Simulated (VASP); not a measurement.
VASP runs on Rb share one base input (PBE GGA, plane waves, VASP's PBE PAW potentials (set 64)) and change the settings named in each case.

**INCAR**
```
! general
SYSTEM =Rb
PREC   =Accurate
ENCUT  =300
LREAL  =.False.
LASPH  =.True.

! electronic loop
EDIFF  =1E-6
NELM   =100
ALGO   =Normal
LMAXMIX=4

! smearing
ISMEAR =1
SIGMA  =0.136

! functional
GGA    =PE

! ions
ISIF   =2

! output
LWAVE  =.False.
LCHARG =.False.
```

POSCAR:
```
Rb
1
    7.8928250000     0.0000000000     0.0000000000
    3.9464120000     6.8353870000     0.0000000000
    0.0000000000     0.0000000000    16.8930000000
Rb
4
Direct
  0.9880950000   0.6309520000   0.4517260000
  0.6547620000   0.2976190000   0.3551770000
  0.6547620000   0.2976190000   0.6448230000
  0.3214290000   0.9642860000   0.5482740000
```

**KPOINTS**
```
Automatic mesh
0
Gamma
4 4 1
0 0 0
```

POTCAR, in this order: Rb_sv (PBE.64 set). Program: vasp_std.

```csv
change,E(σ→0) (eV/atom),largest force (eV/Å),−TS (eV)
base run,-0.7396,0.037,-0.0119
ISYM = 0,-0.7396,0.037,-0.0119
ENCUT = 270,-0.7391,0.037,-0.0118
KPOINTS 1×1×1 Γ-centred mesh,-1.0384,0.227,0.0079
SIGMA = 0.025,-0.7396,(withheld),(withheld)
EDIFF = 1E-03,-0.7393,0.030,-0.0121
```

**Question.** What belongs in the gaps?

**Answer.** 
- SIGMA = 0.025, largest force (eV/Å): 0.051
- SIGMA = 0.025, −TS (eV): 0.0008

Energies of different potentials or functionals have different zeros.  The cell holds a wide vacuum, so values per volume refer to the whole cell.

Left out are runs that ran out of time, are held back, or changed the cell or the kind of run, fixed moments of cells without a moment, rows past the twelfth, gaps on odd meshes, pressures of charged cells and columns that move by less than the noise.

The cell is a sheet or thin cut with vacuum, built from a generated structure.
